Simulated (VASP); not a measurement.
```
CELL_PARAMETERS angstrom
      0.00000     3.36600     3.36600
      3.36600     0.00000     3.36600
      3.36600     3.36600     0.00000
ATOMIC_POSITIONS crystal
  K  0.00000 0.00000 0.00000
  Br 0.50000 0.50000 0.50000
```

The base run (VASP): PBE GGA, plane waves, VASP's PBE PAW potentials (set 64). Numerical set-up: 400 eV cut-off, 6×6×6 Γ-centred mesh, Gaussian smearing of 0.050 eV, potentials K_sv Br.

The base run took about 7 core-seconds. Costs are core time on shared hosts, one run each; read them as rough ratios.

Pressures at a finite cut-off hold a Pulay part. With the K_sv and Br potentials kept, the pressure goes from -0.14 GPa at 400 eV to -0.11 GPa at 800 eV.

```json
[
 {"setting": "base run", "cost over the base run": "reference", "electronic steps": "13", "bands": "12", "pressure (GPa)": "-0.14"},
 {"setting": "ENCUT = 520, POTCAR K_pv Br (PBE.64 set)", "cost over the base run": "within a factor of 2", "electronic steps": "13", "bands": "11", "pressure (GPa)": "0.05"},
 {"setting": "ENCUT = 520", "cost over the base run": "within a factor of 2", "electronic steps": "13", "bands": "12", "pressure (GPa)": "-0.13"},
 {"setting": "ENCUT = 800", "cost over the base run": "about 3 times", "electronic steps": "13", "bands": "12", "pressure (GPa)": "-0.11"}
]
```

Left out are runs that failed, have no time on record or changed the cell.

The compound is KBr in the rock salt structure. The cell was not relaxed at this level.
